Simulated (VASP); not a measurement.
Level of theory: PBE GGA, VASP's PBE PAW potentials (set 64) (plane waves; VASP).

A VASP calculation is set up with these files.

INCAR:
```
ALGO = Normal
EDIFF = 1E-7
ENCUT = 480
GGA = PE
ISIF = 2
ISMEAR = 0
LASPH = .TRUE.
LCHARG = .FALSE.
LMAXMIX = 6
LREAL = .FALSE.
LWAVE = .FALSE.
NELM = 100
PREC = Accurate
SIGMA = 0.05
SYSTEM = HfS2
```

File KPOINTS:
```
Automatic mesh
0
G
 6 6 4
```

**POSCAR**
```
HfS2
1
    1.8059977178    -3.1280795893     0.0000000000
    1.8059977178     3.1280795893     0.0000000000
    0.0000000000     0.0000000000     6.4914738098
Hf S
1 2
Direct
  0.0000000000   0.0000000000   0.0000000000
  0.3333330000   0.6666670000   0.2199338795
  0.6666670000   0.3333330000   0.7800661205
```

POTCAR, in this order: Hf_pv S (PBE.64 set). Program: vasp_std.

What will the output report for the number of irreducible k-points (NKPTS), number of bands (NBANDS), largest plane-wave count, number of space-group operations, FFT grid (NGX, NGY, NGZ)?

```json
{
 "number of irreducible k-points (NKPTS)": "24",
 "number of bands (NBANDS)": "15",
 "largest_plane_wave_count": "1772",
 "number_of_space_group_operations": "12",
 "FFT grid (NGX, NGY, NGZ)": "28 × 28 × 48"
}
```

The compound is HfS2 in the 1T layered structure. This cell was strained or had an atom moved on purpose.
